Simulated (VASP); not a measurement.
# Li3V (Pm-3m) in VASP: a series of runs

Runs on Li3V. Level: PBE. Tasks: single point, relaxation of cell and atoms.

Program: VASP 6.6.1. These are calculated values, not measurements. Logs are shortened: lines on timing, memory, paths and dates and some standing lists are left out, and cuts for length are marked.

## 1. The cell of the first run

Symmetry: Pm-3m, No. 221, cubic system. The conventional cell has a = 4.015 Å, b = 4.015 Å, c = 4.015 Å, α = 90.00°, β = 90.00°, γ = 90.00°. V (site symmetry m-3m) has 12 Li at 2.84 Å within 3.7 Å. Li (site symmetry 4/mmm) has 4 V at 2.84 Å and 8 Li at 2.84 Å within 3.7 Å.

## 2. Single point, PBE

File INCAR:

```
  PREC = Accurate
  ENCUT = 520
  EDIFF = 1E-6
  ISMEAR = 0
  SIGMA = 0.1
  LREAL = False
  LASPH = True
  NELM = 100
  ALGO = Normal
  ISIF = 2
  LWAVE = False
  LCHARG = False
  GGA = PE
  NBANDS = 19
```

File KPOINTS:

```
Automatic mesh
0
Gamma
  10 10 10
```

File POSCAR:

```
Li3V
1.0
    4.0152690615      0.0000000000      0.0000000000
    0.0000000000      4.0152690615      0.0000000000
    0.0000000000      0.0000000000      4.0152690615
V Li
1 3
Direct
    0.0000000000      0.0000000000      0.0000000000
    0.0000000000      0.5000000000      0.5000000000
    0.5000000000      0.0000000000      0.5000000000
    0.5000000000      0.5000000000      0.0000000000
```

Potentials or basis: VASP PAW PBE potentials, release 64 (V_sv, Li_sv).

Run with:

```sh
cat potpaw_PBE.64/V_sv/POTCAR potpaw_PBE.64/Li_sv/POTCAR > POTCAR
mpirun -np 1 vasp_std > vasp.out
```

OUTCAR:

```text
PREC = Accurate
   ENCUT = 520
   EDIFF = 1E-6
   ISMEAR = 0
   LREAL = False
   LASPH = True
   NELM = 100
   ISIF = 2
   GGA = PE

 ion  position               nearest neighbor table
   1  0.000  0.000  0.000-
   2  0.000  0.500  0.500-
   3  0.500  0.000  0.500-
   4  0.500  0.500  0.000-

  LATTYP: Found a simple cubic cell.
 ALAT       =     4.0152690615

  Lattice vectors:

 A1 = (   4.0152690615,   0.0000000000,   0.0000000000)
 A2 = (   0.0000000000,   4.0152690615,   0.0000000000)
 A3 = (   0.0000000000,   0.0000000000,   4.0152690615)

Analysis of symmetry for initial positions (statically):
=====================================================================
 Subroutine PRICEL returns:
 Original cell was already a primitive cell.

 Routine SETGRP: Setting up the symmetry group for a
 simple cubic supercell.

 Subroutine GETGRP returns: Found 48 space group operations
 (whereof 48 operations were pure point group operations)
 out of a pool of 48 trial point group operations.

The static configuration has the point symmetry O_h .

Analysis of symmetry for dynamics (positions and initial velocities):
=====================================================================
 Subroutine PRICEL returns:
 Original cell was already a primitive cell.

 Routine SETGRP: Setting up the symmetry group for a
 simple cubic supercell.

 Subroutine GETGRP returns: Found 48 space group operations
 (whereof 48 operations were pure point group operations)
 out of a pool of 48 trial point group operations.

The dynamic configuration has the point symmetry O_h .

 Subroutine INISYM returns: Found 48 space group operations
 (whereof 48 operations are pure point group operations),
 and found     1 'primitive' translations

----------------------------------------------------------------------------------------

                                     Primitive cell

  volume of cell :      64.7357

  direct lattice vectors                    reciprocal lattice vectors
     4.015269061  0.000000000  0.000000000     0.249049313  0.000000000  0.000000000
     0.000000000  4.015269061  0.000000000     0.000000000  0.249049313  0.000000000
     0.000000000  0.000000000  4.015269061     0.000000000  0.000000000  0.249049313

  length of vectors
[... 78 lines left out ...]
   ISTART =      0    job   : 0-new  1-cont  2-samecut
   ICHARG =      2    charge: 1-file 2-atom 10-const
   ISPIN  =      1    spin polarized calculation?
   LNONCOLLINEAR =      F non collinear calculations
   LSORBIT =      F    spin-orbit coupling
   LASPH  =      T    aspherical Exc in radial PAW
   ENCUT  =  520.0 eV  38.22 Ry    6.18 a.u.   7.47  7.47  7.47*2*pi/ulx,y,z
   NELM   =    100;   NELMIN=  2; NELMDL= -5     # of ELM steps
   EDIFF  = 0.1E-05   stopping-criterion for ELM
   LREAL  =      F    real-space projection
   EDIFFG = 0.1E-04   stopping-criterion for IOM
   NSW    =      0    number of steps for IOM
   IBRION =     -1    ionic relax: 0-MD 1-quasi-New 2-CG
   NFREE  =      0    steps in history (QN), initial steepest desc. (CG)
   ISIF   =      2    stress and relaxation
   ISYM   =      2    0-nonsym 1-usesym 2-fastsym
   POTIM  = 0.5000    time-step for ionic-motion
   TEBEG  =    0.0;   TEEND  =   0.0 temperature during run
   PSTRESS=    0.0 pullay stress
   NELECT =      22.0000    total number of electrons
   NUPDOWN=      -1.0000    fix difference up-down
   EMIN   =  10.00;   EMAX   =-10.00  energy-range for DOS
   EFERMI =   0.00;   METHOD = LEGACY
   ISMEAR =     0;   SIGMA  =   0.10  broadening in eV -4-tet -1-fermi 0-gaus
   EFERMI_NEDOS =   21; number of points for ismear=-14 and -15
   IALGO  =     38    algorithm
   IMIX   =      4    mixing-type and parameters
     AMIX     =   0.40;   BMIX     =  1.00
     AMIX_MAG =   1.60;   BMIX_MAG =  1.00
  volume/ion in A,a.u.               =      16.18       109.21
  Fermi-wavevector in a.u.,A,eV,Ry     =   1.142443  2.158904 17.757987  1.305175
  Thomas-Fermi vector in A             =   2.279140
   LORBIT       =      0    0 simple, 1 ext, 2 COOP (PROOUT), +10 PAW based schemes
   GGA     = PE    functional components
   LHFCALC =     F    Hartree Fock is set to
   AEXX    =    0.0000 exact exchange contribution
   IVDW    =     0    specifies the selected vdW correction
   LEPSILON=     F    determine dielectric tensor
   LRPA    =     F    only Hartree local field effects (RPA)
 non-spin polarized calculation
 Gauss-broadening in eV      SIGMA  =   0.10
  energy-cutoff  :      520.00
  volume of cell :       64.74
 maximum number of plane-waves:      1771
 NGX is ok and might be reduce to    30
   NGX = 15   NGY = 15   NGZ = 15

 number of electron      21.9999961 magnetization

 Free energy of the ion-electron system (eV)
  ---------------------------------------------------
  ext. energy  EPLUGINS =         0.00000000
  ---------------------------------------------------
  free energy    TOTEN  =       -11.66446603 eV

  energy without entropy =      -11.61786726  energy(sigma->0) =      -11.64116664

 E-fermi :   2.5477     XC(G=0):  -8.7815

 val. band max:        2.5338566358   @ k =   0.2000   0.2000   0.0000
 cond. band min:       2.5490599331   @ k =   0.5000   0.1000   0.1000
 fundamental gap:      0.0152032973
 Fermi energy:         2.5477380810

 k-point     1 :       0.0000    0.0000    0.0000
  band No.  band energies     occupation
      1     -61.6665      2.00000
      2     -42.7111      2.00000
      3     -42.6673      2.00000
      4     -42.6673      2.00000
      5     -35.5059      2.00000
      6     -35.5059      2.00000
[... 505 lines left out ...]
      6     -35.5061      2.00000
[... 11 lines left out ...]
     18       9.3962      0.00000
     19      10.6557      0.00000

 [... further k-points ...]
[... 5 lines left out ...]
  --------------------------------------------------------------------------------------
  -------------------------------------------------------------------------------------
  Total       -0.0336508     -0.0336508     -0.0336508      0.0000000     -0.0000000      0.0000000
  in kB       -0.8328399     -0.8328399     -0.8328399      0.0000000     -0.0000000      0.0000000
  external PRESSURE =      -0.8328399 kB  Pullay stress =       0.0000000 kB

 VOLUME and BASIS-vectors are now :
 -----------------------------------------------------------------------------
  energy-cutoff  :      520.00
  volume of cell :       64.74
      direct lattice vectors                 reciprocal lattice vectors
     4.015269061  0.000000000  0.000000000     0.249049313  0.000000000  0.000000000
     0.000000000  4.015269061  0.000000000     0.000000000  0.249049313  0.000000000
     0.000000000  0.000000000  4.015269061     0.000000000  0.000000000  0.249049313

 POSITION                                       TOTAL-FORCE (eV/Angst)
 -----------------------------------------------------------------------------------
      0.00000      0.00000      0.00000         0.000000      0.000000      0.000000
      0.00000      2.00763      2.00763         0.000000      0.000000      0.000000
      2.00763      0.00000      2.00763         0.000000      0.000000      0.000000
      2.00763      2.00763      0.00000         0.000000      0.000000      0.000000
 -----------------------------------------------------------------------------------
    total drift:                                0.000000      0.000000     -0.000000

  FREE ENERGIE OF THE ION-ELECTRON SYSTEM (eV)
  ---------------------------------------------------
  free  energy   TOTEN  =       -11.6644660258 eV

  energy  without entropy=      -11.6178672588  energy(sigma->0) =      -11.64116664
```

OSZICAR:

```text
N       E                     dE             d eps       ncg     rms          rms(c)
DAV:   1     0.169747150387E+03    0.16975E+03   -0.10793E+04  2160   0.123E+03
DAV:   2     0.144311103367E+01   -0.16830E+03   -0.16555E+03  2155   0.357E+02
DAV:   3    -0.151291739778E+02   -0.16572E+02   -0.16364E+02  4033   0.705E+01
DAV:   4    -0.159684994910E+02   -0.83933E+00   -0.83539E+00  2583   0.193E+01
DAV:   5    -0.160249156369E+02   -0.56416E-01   -0.56404E-01  3303   0.325E+00    0.150E+01
DAV:   6    -0.224352404675E+02   -0.64103E+01   -0.17337E+02  2281   0.469E+01    0.313E+01
DAV:   7    -0.118537606499E+02    0.10581E+02   -0.98667E+01  2298   0.413E+01    0.480E+00
DAV:   8    -0.116863795356E+02    0.16738E+00   -0.15765E+00  2618   0.514E+00    0.187E+00
DAV:   9    -0.116894927419E+02   -0.31132E-02   -0.56686E-02  2845   0.970E-01    0.158E+00
DAV:  10    -0.116694985661E+02    0.19994E-01   -0.35154E-01  2368   0.228E+00    0.747E-01
DAV:  11    -0.116648795373E+02    0.46190E-02   -0.19768E-02  2469   0.606E-01    0.239E-01
DAV:  12    -0.116645519191E+02    0.32762E-03   -0.10624E-03  2552   0.157E-01    0.103E-01
DAV:  13    -0.116644643450E+02    0.87574E-04   -0.70194E-04  2818   0.106E-01    0.579E-03
DAV:  14    -0.116644667296E+02   -0.23847E-05   -0.16978E-05  2613   0.223E-02    0.574E-03
DAV:  15    -0.116644660258E+02    0.70383E-06   -0.80118E-07  1423   0.439E-03
   1 F= -.11664466E+02 E0= -.11641167E+02  d E =-.465988E-01
```

Run time: 63 s. Hardware: 1 thread of Intel Xeon Platinum 8488C (Sapphire Rapids), shared host; peak memory 0.2 GiB.

What came out:

* Free energy: -11.6645 eV
* Band gap on the k mesh: zero (band 11 reaches 3.16 eV, above the bottom of band 12 at 2.45 eV)

Caveat: the cutoff is under 1.25 times the usual one of these potentials, so pressure, stress and relaxed cells hold a basis-set (Pulay) error.

## 3. Relaxation of cell and atoms, PBE

File INCAR:

```
SYSTEM = Li3V
ALGO = Normal ; EDIFF = 1E-6
EDIFFG = -0.005 ; ENCUT = 600
GGA = PE ; IBRION = 2
ISIF = 3 ; ISMEAR = 0
LASPH = .TRUE. ; LCHARG = .FALSE.
LREAL = .FALSE. ; LWAVE = .FALSE.
NELM = 80 ; NSW = 100
PREC = Accurate ; SIGMA = 0.1
```

File KPOINTS:

```
k-points
0
G
  10 10 10
  0 0 0
```

POSCAR is that of step 2.

Potentials or basis: VASP PAW PBE potentials, release 64 (V_sv, Li_sv).

Run with:

```sh
cat potpaw_PBE.64/V_sv/POTCAR potpaw_PBE.64/Li_sv/POTCAR > POTCAR
mpirun -np 1 vasp_std > vasp.out
```

Run time: 1.8 min. Hardware: 1 thread of Intel Xeon Platinum 8488C (Sapphire Rapids), shared host; peak memory 0.22 GiB.

It converged, with:

| Property | Result |
| --- | --- |
| Free energy | -11.6651 eV |
| Relaxed volume | 16.11 Å³/atom |
| Relaxed cell | a = 4.009 Å, b = 4.009 Å, c = 4.009 Å, α = 90.00°, β = 90.00°, γ = 90.00° |
| Space group after relaxing (to 0.05 Å) | Pm-3m (No. 221) |
| Energy gained by relaxing | 0.0 meV/atom |
| Ionic steps | 4 |
| Pressure after relaxing | 0.0 GPa |
| Band gap on the k mesh | zero (band 11 reaches 3.18 eV, above the bottom of band 12 at 2.47 eV) |

Step by step:
```tsv
step	energy change (eV)	largest force (eV/Å)	pressure (GPa)	volume (Å³)
1	0.0000	0.0000	-0.14	64.74
2	-0.0001	0.0000	-0.10	64.60
3	-0.0001	0.0000	0.08	64.31
4	-0.0001	0.0000	0.01	64.44
```

Final structure:
```yaml
crystal:
  lattice:
    - [4.00914, 0.00000, 0.00000]
    - [0.00000, 4.00914, 0.00000]
    - [0.00000, 0.00000, 4.00914]
  atoms:
    - { symbol: V, position: [0.00000, 0.00000, 0.00000] }
    - { symbol: Li, position: [0.00000, 0.50000, 0.50000] }
    - { symbol: Li, position: [0.50000, 0.00000, 0.50000] }
    - { symbol: Li, position: [0.50000, 0.50000, 0.00000] }
```

Levels at points of the mesh, in eV from the Fermi level:
| k point | band 8 | band 9 | band 10 | band 11 | band 12 | band 13 | band 14 | band 15 |
| --- | --- | --- | --- | --- | --- | --- | --- | --- |
| (0.00, 0.00, 0.00) | -4.21 | -0.33 | -0.33 | 0.61 | 0.61 | 0.61 | 2.26 | 2.26 |
| (0.50, 0.00, 0.00) | -2.91 | -1.76 | -0.42 | -0.04 | -0.04 | 0.65 | 0.92 | 4.85 |
| (0.50, 0.50, 0.00) | -1.76 | -1.37 | -0.13 | -0.13 | 0.16 | 0.16 | 0.89 | 1.22 |
| (0.50, 0.50, 0.50) | -0.29 | -0.29 | -0.29 | 0.33 | 0.33 | 0.33 | 0.39 | 0.92 |

Caveat: the cutoff is under 1.25 times the usual one of these potentials, so pressure, stress and relaxed cells hold a basis-set (Pulay) error.
